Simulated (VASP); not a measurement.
# ThMg2 (P1) in VASP: single point with PBE

Aim: the single point of ThMg2 with PBE.

Program: VASP 6.6.1. These are calculated values, not measurements. Logs are shortened: lines on timing, memory, paths and dates and some standing lists are left out, and cuts for length are marked.

**1. The cell of the first run**

The typed cell holds 6 atoms: a = 6.157 Å, b = 6.102 Å, c = 6.060 Å, α = 58.63°, β = 59.04°, γ = 61.00°.

**2. Single point, PBE**

POSCAR reads:

```
ThMg2
1.0
   -0.0281580000      4.4105890000      4.2962390000
    4.3742870000      0.0143330000      4.2537480000
    4.2876650000      4.2814770000      0.1009550000
Th Mg
2 4
Direct
    0.0043960000      0.9992750000      0.0025290000
    0.2565500000      0.2310960000      0.2692270000
    0.6144510000      0.6234950000      0.6264490000
    0.1312270000      0.6291760000      0.6208880000
    0.6222290000      0.6194040000      0.1179220000
    0.6122530000      0.1282970000      0.6403810000
```

INCAR.step1 reads:

```
SYSTEM = ThMg2
  PREC = Accurate
  ENCUT = 520
  EDIFF = 1E-6
  ISMEAR = -1
  SIGMA = 0.1
  LREAL = .False.
  LASPH = .True.
  NELM = 100
  ALGO = Normal
  ISIF = 2
  LWAVE = .False.
  LCHARG = .True.
  LMAXMIX = 6
  GGA = PE
  NBANDS = 25
```

KPOINTS.step1 reads:

```
Automatic mesh
0
Gamma
  4 4 4
  0.5 0 0
```

INCAR.step2 reads:

```
SYSTEM = ThMg2
  PREC = Accurate
  ENCUT = 520
  EDIFF = 1E-6
  ISMEAR = -5
  SIGMA = 0.1
  LREAL = .False.
  LASPH = .True.
  NELM = 100
  ALGO = Normal
  ISIF = 2
  LWAVE = .False.
  LCHARG = .False.
  LMAXMIX = 6
  GGA = PE
  LORBIT = 11
  NBANDS = 25
  NEDOS = 2001
  ICHARG = 11
```

KPOINTS.step2 reads:

```
regular mesh
0
Gamma
  6 6 6
  0 0 0
```

Potentials or basis: VASP PAW PBE potentials, release 64 (Th, Mg).

Launch:

```
$ cat potpaw_PBE.64/Th/POTCAR potpaw_PBE.64/Mg/POTCAR > POTCAR
$ cp INCAR.step1 INCAR
$ cp KPOINTS.step1 KPOINTS
$ mpirun -np 1 vasp_std > vasp.out
$ cp INCAR.step2 INCAR
$ cp KPOINTS.step2 KPOINTS
$ mpirun -np 1 vasp_std > vasp.out
```

OUTCAR:

```text
SYSTEM = ThMg2
   PREC = Accurate
   ENCUT = 520
   EDIFF = 1E-6
   ISMEAR = -5
   LREAL = .False.
   LASPH = .True.
   NELM = 100
   ISIF = 2
   GGA = PE
   LORBIT = 11
   ICHARG = 11

 ion  position               nearest neighbor table
   1  0.004  0.999  0.003-   6 3.47   4 3.50   3 3.51   4 3.54   2 3.56   5 3.57   5 3.58   3 3.58
                             4 3.60   6 3.62   6 3.62   3 3.63   5 3.65   2 3.76   2 3.77
   2  0.257  0.231  0.269-   4 3.40   3 3.45   6 3.50   5 3.51   3 3.51   6 3.54   1 3.56   4 3.59
                             6 3.60   5 3.62   4 3.65   3 3.67   1 3.76   1 3.77
   3  0.614  0.623  0.626-   4 2.98   6 2.98   5 2.99   5 3.07   6 3.12   4 3.18   2 3.45   1 3.51
                             2 3.51   1 3.58   1 3.63   2 3.67
   4  0.131  0.629  0.621-   3 2.98   5 2.99   5 3.03   6 3.05   6 3.17   3 3.18   2 3.40   1 3.50
                             1 3.54   2 3.59   1 3.60   2 3.65
   5  0.622  0.619  0.118-   6 2.94   3 2.99   4 2.99   6 3.02   4 3.03   3 3.07   2 3.51   1 3.57
                             1 3.58   2 3.62   1 3.65
   6  0.612  0.128  0.640-   5 2.94   3 2.98   5 3.02   4 3.05   3 3.12   4 3.17   1 3.47   2 3.50
                             2 3.54   2 3.60   1 3.62   1 3.62

  LATTYP: Found a triclinic cell.
 ALAT       =     6.0202496557
 B/A-ratio  =     1.0334733829
 C/A-ratio  =     1.0066261865
 COS(alpha) =     0.0013115233
 COS(beta)  =     0.4804486611
 COS(gamma) =     0.5271713682

  Lattice vectors:

 A1 = (  -4.3158230000,   0.1291120000,   4.1952840000)
 A2 = (  -4.4024450000,   4.3962560000,   0.0424910000)
 A3 = (  -4.2876650000,  -4.2814770000,  -0.1009550000)

Analysis of symmetry for initial positions (statically):
=====================================================================
 Subroutine PRICEL returns:
 Original cell was already a primitive cell.

 Routine SETGRP: Setting up the symmetry group for a
 triclinic supercell.

 Subroutine GETGRP returns: Found  1 space group operations
 (whereof  1 operations were pure point group operations)
 out of a pool of  2 trial point group operations.

The static configuration has the point symmetry C_1 .

Analysis of symmetry for dynamics (positions and initial velocities):
=====================================================================
 Subroutine PRICEL returns:
 Original cell was already a primitive cell.

 Routine SETGRP: Setting up the symmetry group for a
 triclinic supercell.

 Subroutine GETGRP returns: Found  1 space group operations
 (whereof  1 operations were pure point group operations)
 out of a pool of  2 trial point group operations.

The dynamic configuration has the point symmetry C_1 .

 Subroutine INISYM returns: Found  1 space group operations
 (whereof  1 operations are pure point group operations),
 and found     1 'primitive' translations

----------------------------------------------------------------------------------------

                                     Primitive cell

  volume of cell :     159.2059

  direct lattice vectors                    reciprocal lattice vectors
    -0.028158000  4.410589000  4.296239000    -0.114385687  0.111786305  0.117250385
     4.374287000  0.014333000  4.253748000     0.112740649 -0.115722315  0.119541329
     4.287665000  4.281477000  0.100955000     0.117457677  0.118794332 -0.121186368

  length of vectors
     6.157252451  6.101554248  6.060140953     0.198312673  0.200978202  0.206384435

  position of ions in fractional coordinates (direct lattice)
     0.004396000  0.999275000  0.002529000
     0.256550000  0.231096000  0.269227000
     0.614451000  0.623495000  0.626449000
     0.131227000  0.629176000  0.620888000
     0.622229000  0.619404000  0.117922000
     0.612253000  0.128297000  0.640381000

  ion indices of the primitive-cell ions
   primitive index   ion index
                 1           1
                 2           2
                 3           3
                 4           4
                 5           5
                 6           6

----------------------------------------------------------------------------------------

 KPOINTS: regular mesh

Automatic generation of k-mesh.
 Grid dimensions read from file:
 generate k-points for:    6    6    6

 Generating k-lattice:

  Cartesian coordinates                     Fractional coordinates (reciprocal lattice)
    -0.019064281  0.018631051  0.019541731     0.166666667 -0.000000000 -0.000000000
     0.018790108 -0.019287053  0.019923555     0.000000000  0.166666667  0.000000000
     0.019576280  0.019799055 -0.020197728     0.000000000  0.000000000  0.166666667

  Length of vectors
     0.033052112  0.033496367  0.034397406

  Shift w.r.t. Gamma in fractional coordinates (k-lattice)
     0.000000000  0.000000000  0.000000000

 TETIRR: Found    648 inequivalent tetrahedra from     1296

 Subroutine IBZKPT returns following result:
 ===========================================

 Found    112 irreducible k-points:

 Following reciprocal coordinates:
            Coordinates               Weight
  0.000000  0.000000  0.000000      1.000000
  0.166667  0.000000  0.000000      2.000000
  0.333333  0.000000  0.000000      2.000000
  0.500000 -0.000000  0.000000      1.000000
  0.000000  0.166667 -0.000000      2.000000
  0.166667  0.166667  0.000000      2.000000
[... 16 lines left out ...]
  0.333333  0.000000  0.166667      2.000000
  0.500000  0.000000  0.166667      2.000000
 [... further k-points ...]
   k-points           NKPTS =    112   k-points in BZ     NKDIM =    112   number of bands    NBANDS=     25
   number of dos      NEDOS =   2001   number of ions     NIONS =      6
   total plane-waves  NPLWV = 110592
   dimension x,y,z NGX =    48 NGY =   48 NGZ =   48
   dimension x,y,z NGXF=    96 NGYF=   96 NGZF=   96
   ions per type =               2   4
   NGX,Y,Z   is equivalent  to a cutoff of  12.96, 13.08, 13.17 a.u.
   NGXF,Y,Z  is equivalent  to a cutoff of  25.92, 26.16, 26.34 a.u.
 SYSTEM =  ThMg2
   PREC   = accura    normal or accurate (medium, high low for compatibility)
   ISTART =      0    job   : 0-new  1-cont  2-samecut
   ICHARG =     11    charge: 1-file 2-atom 10-const
   ISPIN  =      1    spin polarized calculation?
   LNONCOLLINEAR =      F non collinear calculations
   LSORBIT =      F    spin-orbit coupling
   LASPH  =      T    aspherical Exc in radial PAW
   ENCUT  =  520.0 eV  38.22 Ry    6.18 a.u.  11.45 11.34 11.27*2*pi/ulx,y,z
   NELM   =    100;   NELMIN=  2; NELMDL=  0     # of ELM steps
   EDIFF  = 0.1E-05   stopping-criterion for ELM
   LREAL  =      F    real-space projection
   EDIFFG = 0.1E-04   stopping-criterion for IOM
   NSW    =      0    number of steps for IOM
   IBRION =     -1    ionic relax: 0-MD 1-quasi-New 2-CG
   NFREE  =      0    steps in history (QN), initial steepest desc. (CG)
   ISIF   =      2    stress and relaxation
   ISYM   =      2    0-nonsym 1-usesym 2-fastsym
   POTIM  = 0.5000    time-step for ionic-motion
   TEBEG  =    0.0;   TEEND  =   0.0 temperature during run
   PSTRESS=    0.0 pullay stress
   NELECT =      32.0000    total number of electrons
   NUPDOWN=      -1.0000    fix difference up-down
   EMIN   =  10.00;   EMAX   =-10.00  energy-range for DOS
   EFERMI =   0.00;   METHOD = LEGACY
   ISMEAR =    -5;   SIGMA  =   0.10  broadening in eV -4-tet -1-fermi 0-gaus
   EFERMI_NEDOS =   21; number of points for ismear=-14 and -15
   IALGO  =     38    algorithm
   IMIX   =      4    mixing-type and parameters
     AMIX     =   0.40;   BMIX     =  1.00
     AMIX_MAG =   1.60;   BMIX_MAG =  1.00
  volume/ion in A,a.u.               =      26.53       179.06
  Fermi-wavevector in a.u.,A,eV,Ry     =   0.958970  1.812191 12.512241  0.919624
  Thomas-Fermi vector in A             =   2.088125
   LORBIT       =     11    0 simple, 1 ext, 2 COOP (PROOUT), +10 PAW based schemes
   GGA     = PE    functional components
   LHFCALC =     F    Hartree Fock is set to
   AEXX    =    0.0000 exact exchange contribution
   IVDW    =     0    specifies the selected vdW correction
   LEPSILON=     F    determine dielectric tensor
   LRPA    =     F    only Hartree local field effects (RPA)
 non-spin polarized calculation
 Fermi weights with tetrahedron method with Bloechl corrections
  energy-cutoff  :      520.00
  volume of cell :      159.21
 maximum number of plane-waves:      4314
 NGX is ok and might be reduce to    48

 number of electron      31.9999999 magnetization

 Free energy of the ion-electron system (eV)
  ---------------------------------------------------
  ext. energy  EPLUGINS =         0.00000000
  ---------------------------------------------------
  free energy    TOTEN  =       -20.79018625 eV

  energy without entropy =      -20.79018625  energy(sigma->0) =      -20.79018625

 E-fermi :   4.4771     XC(G=0):  -9.4522

 val. band max:        4.5432454686   @ k =  -0.3333   0.1667   0.5000
 cond. band min:       4.4504738108   @ k =   0.3333   0.3333   0.0000
 fundamental gap:     -0.0927716578
 Fermi energy:         4.4771472320

 k-point     1 :       0.0000    0.0000    0.0000
  band No.  band energies     occupation
      1     -35.5240      2.00000
      2     -35.4297      2.00000
      3     -13.6441      2.00000
      4     -13.4901      2.00000
      5     -13.4498      2.00000
      6     -13.1451      2.00000
[... 17 lines left out ...]
     24       5.9810      0.00000
     25       5.9975      0.00000

 k-point     2 :       0.1667    0.0000    0.0000
  band No.  band energies     occupation
      1     -35.5203      2.00000
      2     -35.4335      2.00000
      3     -13.6521      2.00000
      4     -13.4959      2.00000
      5     -13.4632      2.00000
      6     -13.1321      2.00000
[... 17 lines left out ...]
     24       6.0669      0.00000
     25       6.0819      0.00000
[... 586 lines left out ...]
     24       6.1056      0.00000
     25       6.1480      0.00000

 k-point    24 :       0.5000    0.0000    0.1667
  band No.  band energies     occupation
      1     -35.5033      2.00000
      2     -35.4506      2.00000
      3     -13.6942      2.00000
      4     -13.5297      2.00000
      5     -13.4543      2.00000
      6     -13.1676      2.00000
[... 17 lines left out ...]
     24       6.0838      0.00000
     25       6.2583      0.00000

 [... further k-points ...]
[... 5 lines left out ...]
  --------------------------------------------------------------------------------------
  -------------------------------------------------------------------------------------
  Total       -1.4647299     -1.2607046     -0.1522611      0.3711201     -1.0068753      0.1939825
  in kB      -14.7403895    -12.6871697     -1.5322877      3.7347871    -10.1327440      1.9521530
  external PRESSURE =      -9.6532823 kB  Pullay stress =       0.0000000 kB

 VOLUME and BASIS-vectors are now :
 -----------------------------------------------------------------------------
  energy-cutoff  :      520.00
  volume of cell :      159.21
      direct lattice vectors                 reciprocal lattice vectors
    -0.028158000  4.410589000  4.296239000    -0.114385687  0.111786305  0.117250385
     4.374287000  0.014333000  4.253748000     0.112740649 -0.115722315  0.119541329
     4.287665000  4.281477000  0.100955000     0.117457677  0.118794332 -0.121186368

 POSITION                                       TOTAL-FORCE (eV/Angst)
 -----------------------------------------------------------------------------------
      4.38184      0.04454      4.26981        -0.100672     -0.257985      0.051368
      2.15801      2.28754      2.11240         0.208700     -0.202775     -0.082040
      5.39605      5.40115      5.35526        -0.005000      0.238093      0.227935
      5.41066      3.24612      3.30282         0.088337     -0.078196     -0.318837
      3.19754      3.25815      5.31994         0.083874      0.236219      0.046754
      3.28971      5.44401      3.24078        -0.275240      0.064643      0.074821
 -----------------------------------------------------------------------------------
    total drift:                               -0.001874      0.001055      0.002121

  FREE ENERGIE OF THE ION-ELECTRON SYSTEM (eV)
  ---------------------------------------------------
  free  energy   TOTEN  =       -20.7901862489 eV

  energy  without entropy=      -20.7901862489  energy(sigma->0) =      -20.79018625

 total charge

# of ion       s       p       d       f       tot
--------------------------------------------------
    1        2.170   5.717   1.143   0.205   9.235
    2        2.170   5.718   1.152   0.203   9.242
    3        0.218   0.147   0.013   0.000   0.378
    4        0.219   0.147   0.013   0.000   0.378
    5        0.218   0.146   0.012   0.000   0.377
    6        0.219   0.147   0.013   0.000   0.379
--------------------------------------------------
tot          5.214  12.022   2.346   0.408  19.989
```

Run time: 11 min. Hardware: 1 thread of Intel Xeon Platinum 8259CL at 2.50GHz (Skylake/Cascade Lake), shared host; peak memory 0.64 GiB.

Results:

```yaml
Valence_electrons_inside_the_program's_atomic_spheres: Th 9.23, 9.24; Mg 0.38
```

Caveat: spin-orbit coupling is left out, which moves the levels of the heavy elements.
